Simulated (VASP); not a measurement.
Method: PBE GGA, VASP's PBE PAW potentials (set 64) (plane waves; VASP 6.6.1).

A VASP calculation is set up with these files.

KPOINTS:
```
K-points
0
Gamma
9 9 9
```

**POSCAR**
```
ZnS
1
    0.0000000000     2.5568925661     2.5568925661
    2.5568925661    -0.0000000000     2.5568925661
    2.5568925661     2.5568925661    -0.0000000000
Zn S
1 1
Direct
  0.0000000000   0.0000000000   0.0000000000
  0.2500000000   0.2500000000   0.2500000000
```

INCAR:
```
# general
SYSTEM   =  ZnS
PREC     =  Accurate
ENCUT    =  500
LREAL    =  .False.
LASPH    =  .True.

# electronic loop
EDIFF    =  1E-6
NELM     =  100
ALGO     =  Normal
LMAXMIX  =  4

# smearing
ISMEAR   =  0
SIGMA    =  0.05

# functional
GGA      =  PE

# ions
IBRION   =  2
NSW      =  40
ISIF     =  3
EDIFFG   =  -0.02
PSTRESS  =  300

# output
LWAVE    =  .False.
LCHARG   =  .False.
```

POTCAR, in this order: Zn S (PBE.64 set). Program: vasp_std.

The run wrote:

**OUTCAR**
```
 ion  position               nearest neighbor table
   1  0.000  0.000  0.000-   2 2.21   2 2.21   2 2.21   2 2.21
   2  0.250  0.250  0.250-   1 2.21   1 2.21   1 2.21   1 2.21
  LATTYP: Found a face centered cubic cell.
 ALAT       =     5.1137851322
 Subroutine PRICEL returns:
 Original cell was already a primitive cell.
 Subroutine GETGRP returns: Found 24 space group operations
The static configuration has the point symmetry T_d .
The dynamic configuration has the point symmetry T_d .
 Subroutine INISYM returns: Found 24 space group operations
 Subroutine IBZKPT returns following result:
 Found     35 irreducible k-points:

 Following reciprocal coordinates:
            Coordinates               Weight
  0.000000  0.000000  0.000000      1.000000
  0.111111  0.000000  0.000000      8.000000
  0.222222  0.000000  0.000000      8.000000
  0.333333  0.000000  0.000000      8.000000
  0.444444  0.000000  0.000000      8.000000
  0.111111  0.111111  0.000000      6.000000
  0.222222  0.111111  0.000000     24.000000
  0.333333  0.111111  0.000000     24.000000
  0.444444  0.111111  0.000000     24.000000
 -0.444444  0.111111  0.000000     24.000000
 -0.333333  0.111111  0.000000     24.000000
 -0.222222  0.111111  0.000000     24.000000
 -0.111111  0.111111  0.000000     12.000000
  0.222222  0.222222  0.000000      6.000000
  0.333333  0.222222  0.000000     24.000000
  0.444444  0.222222  0.000000     24.000000
 -0.444444  0.222222  0.000000     24.000000
 -0.333333  0.222222  0.000000     24.000000
 -0.222222  0.222222  0.000000     12.000000
  0.333333  0.333333  0.000000      6.000000
  0.444444  0.333333  0.000000     24.000000
 -0.444444  0.333333  0.000000     24.000000
 -0.333333  0.333333  0.000000     12.000000
  0.444444  0.444444  0.000000      6.000000
 -0.444444  0.444444  0.000000     12.000000
  0.333333  0.222222  0.111111     24.000000
  0.444444  0.222222  0.111111     48.000000
 -0.444444  0.222222  0.111111     48.000000
  0.444444  0.333333  0.111111     24.000000
 -0.444444  0.333333  0.111111     48.000000
 -0.333333  0.333333  0.111111     48.000000
 -0.222222  0.333333  0.111111     24.000000
 -0.444444  0.444444  0.111111     24.000000
 -0.333333  0.444444  0.111111     24.000000
 -0.333333  0.444444  0.222222     24.000000
   k-points           NKPTS =     35   k-points in BZ     NKDIM =     35   number of bands    NBANDS=     13
   number of dos      NEDOS =    301   number of ions     NIONS =      2
   total plane-waves  NPLWV =  21952
   dimension x,y,z NGX =    28 NGY =   28 NGZ =   28
   dimension x,y,z NGXF=    56 NGYF=   56 NGZF=   56
   ions per type =               1   1
   PREC   = accura    normal or accurate (medium, high low for compatibility)
   ISTART =      0    job   : 0-new  1-cont  2-samecut
   ICHARG =      2    charge: 1-file 2-atom 10-const
   ISPIN  =      1    spin polarized calculation?
   LNONCOLLINEAR =      F non collinear calculations
   LSORBIT =      F    spin-orbit coupling
   INIWAV =      1    electr: 0-lowe 1-rand  2-diag
   ENCUT  =  500.0 eV  36.75 Ry    6.06 a.u.   6.59  6.59  6.59*2*pi/ulx,y,z
   NELM   =    100;   NELMIN=  2; NELMDL= -5     # of ELM steps
   EDIFF  = 0.1E-05   stopping-criterion for ELM
   LREAL  =      F    real-space projection
   NLSPLINE    = F    spline interpolate recip. space projectors
   LMAXMIX     =    4 max onsite mixed and CHGCAR
   VOSKOWN=      0    Vosko Wilk Nusair interpolation
   EDIFFG = -.2E-01   stopping-criterion for IOM
   NSW    =     40    number of steps for IOM
   NBLOCK =      1;   KBLOCK =     40    inner block; outer block
   IBRION =      2    ionic relax: 0-MD 1-quasi-New 2-CG
...
```

### OSZICAR
```
       N       E                     dE             d eps       ncg     rms          rms(c)
DAV:   1     0.864608089734E+02    0.86461E+02   -0.92384E+03   910   0.171E+03
DAV:   2    -0.118722729232E+01   -0.87648E+02   -0.83447E+02   988   0.284E+02
DAV:   3    -0.687642958330E+01   -0.56892E+01   -0.56625E+01  1145   0.733E+01
DAV:   4    -0.694379663848E+01   -0.67367E-01   -0.67344E-01  1045   0.847E+00
DAV:   5    -0.694475594551E+01   -0.95931E-03   -0.95928E-03  1110   0.100E+00    0.982E+00
DAV:   6    -0.650627749129E+01    0.43848E+00   -0.10442E+00  1276   0.415E+01    0.731E+00
DAV:   7    -0.648477611164E+01    0.21501E-01   -0.47425E-01   940   0.737E+00    0.349E+00
DAV:   8    -0.648374061818E+01    0.10355E-02   -0.74857E-03  1119   0.151E+00    0.106E+00
DAV:   9    -0.648357525558E+01    0.16536E-03   -0.21524E-03   970   0.445E-01    0.112E-01
DAV:  10    -0.648363347946E+01   -0.58224E-04   -0.13935E-04  1103   0.153E-01    0.810E-02
DAV:  11    -0.648370210976E+01   -0.68630E-04   -0.76364E-05   935   0.119E-01    0.501E-02
DAV:  12    -0.648370101498E+01    0.10948E-05   -0.94301E-06  1420   0.832E-02    0.904E-03
DAV:  13    -0.648370132641E+01   -0.31144E-06   -0.12080E-06   688   0.113E-02
   1 F= -.22364689E+00 E0= -.22364689E+00  d E =-.223647E+00
       N       E                     dE             d eps       ncg     rms          rms(c)
DAV:   1    -0.109349484774E+02   -0.44512E+01   -0.52542E+01  1105   0.180E+02    0.193E+01
DAV:   2    -0.658619387690E+01    0.43488E+01   -0.31798E+01   930   0.191E+02    0.826E+00
DAV:   3    -0.560709185470E+01    0.97910E+00   -0.34828E+00  1090   0.575E+01    0.315E+00
DAV:   4    -0.550709620612E+01    0.99996E-01   -0.82066E-01  1060   0.993E+00    0.229E+00
DAV:   5    -0.548770750712E+01    0.19389E-01   -0.37027E-02  1150   0.720E+00    0.180E+00
DAV:   6    -0.547510500716E+01    0.12602E-01   -0.30016E-02  1450   0.601E+00    0.462E-01
DAV:   7    -0.547476616265E+01    0.33884E-03   -0.92233E-03   945   0.100E+00    0.219E-01
DAV:   8    -0.547473477455E+01    0.31388E-04   -0.17323E-03  1136   0.481E-01    0.201E-01
DAV:   9    -0.547462946510E+01    0.10531E-03   -0.31287E-04   944   0.165E-01    0.600E-02
DAV:  10    -0.547463131098E+01   -0.18459E-05   -0.21265E-05  1070   0.722E-02    0.388E-02
DAV:  11    -0.547463068165E+01    0.62933E-06   -0.14011E-06   665   0.353E-02
   2 F= -.11194724E+00 E0= -.11194724E+00  d E =0.111700E+00
       N       E                     dE             d eps       ncg     rms          rms(c)
DAV:   1    -0.786437498333E+01   -0.23897E+01   -0.21535E+01  1080   0.135E+02    0.930E+00
DAV:   2    -0.643595822425E+01    0.14284E+01   -0.39677E+00  1075   0.606E+01    0.421E+00
DAV:   3    -0.624249444087E+01    0.19346E+00   -0.23073E-01  1227   0.762E+00    0.210E+00
DAV:   4    -0.619650286581E+01    0.45992E-01   -0.42039E-02   970   0.205E+00    0.541E-01
DAV:   5    -0.619334165252E+01    0.31612E-02   -0.27750E-03  1384   0.222E+00    0.226E-01
DAV:   6    -0.619314363802E+01    0.19801E-03   -0.18504E-03  1040   0.642E-01    0.655E-02
DAV:   7    -0.619313122211E+01    0.12416E-04   -0.63500E-05  1140   0.291E-01    0.310E-02
DAV:   8    -0.619313698807E+01   -0.57660E-05   -0.19296E-05   945   0.535E-02    0.736E-03
DAV:   9    -0.619313747762E+01   -0.48955E-06   -0.19925E-06   827   0.141E-02
   3 F= -.28683025E+00 E0= -.28683025E+00  d E =-.631834E-01
```

### OUTCAR
```
------------------------ aborting loop because EDIFF is reached ----------------------------------------
  FORCE on cell =-STRESS in cart. coord.  units (eV):
  Direction    XX          YY          ZZ          XY          YZ          ZX
  --------------------------------------------------------------------------------------
  Total        5.8668531      5.8668531      5.8668531      0.0000000      0.0000000     -0.0000000
  in kB      297.9960011    297.9960011    297.9960011      0.0000000      0.0000000     -0.0000000
  external PRESSURE =      -2.0039989 kB  Pullay stress =     300.0000000 kB
  volume of cell :       31.54
      direct lattice vectors                 reciprocal lattice vectors
     0.000000000  2.507793594  2.507793594    -0.199378450  0.199378450  0.199378450
     2.507793594  0.000000000  2.507793594     0.199378450 -0.199378450  0.199378450
     2.507793594  2.507793594  0.000000000     0.199378450  0.199378450 -0.199378450
  FREE ENERGIE OF THE ION-ELECTRON SYSTEM (eV)
  ---------------------------------------------------
  free  energy   TOTEN  =        -6.1931374776 eV

  energy  without entropy=       -6.1931374776  energy(sigma->0) =       -6.19313748
  enthalpy is  TOTEN    =        -0.2868302480 eV   P V=        5.9063072297

 reached required accuracy - stopping structural energy minimisation
```
(Selected blocks of OUTCAR.)

CONTCAR:
```
ZnS
   1.00000000000000
     0.0000000000000000    2.5077935940312597    2.5077935940312597
     2.5077935940312597    0.0000000000000000    2.5077935940312597
     2.5077935940312597    2.5077935940312597    0.0000000000000000
  Zn              S
     1     1
Direct
     0.0000000000000000    0.0000000000000000    0.0000000000000000
     0.2500000000000000    0.2500000000000000    0.2500000000000000
```

Energy and stress use the plane-wave basis of the starting cell.

The compound is ZnS in the zinc blende structure. This run relaxes it under an external pressure of 30 GPa. Symmetry was kept, so distortions that lower it aren't found.
